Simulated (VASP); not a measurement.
Given:

```yaml
crystal:
  lattice:
    - [0.00000, 2.80688, 2.80688]
    - [2.80688, 0.00000, 2.80688]
    - [2.80688, 2.80688, 0.00000]
  atoms:
    - { symbol: Be, position: [0.00000, 0.00000, 0.00000] }
    - { symbol: Te, position: [0.25000, 0.25000, 0.25000] }
```

Calculation: optB88-vdW, VASP's PBE PAW potentials (set 64) (plane waves; VASP). Numerical set-up: 520 eV cut-off, 8×8×8 Γ-centred mesh, Gaussian smearing of 0.050 eV, potentials Be Te.

Q: The job: BeTe (zinc blende), 2 atoms, optB88-vdW, static run, 520 eV, 8×8×8 Γ-centred mesh. Roughly how much core time does it take on a busy server core?

A: About 20 core-seconds (one run on a shared machine, a rough figure). It had 29 irreducible k-points, 8 bands, up to 1243 plane waves and 13 electronic steps.

The compound is BeTe in the zinc blende structure. This cell is one point of a volume scan, at 0.97 of the reference volume.
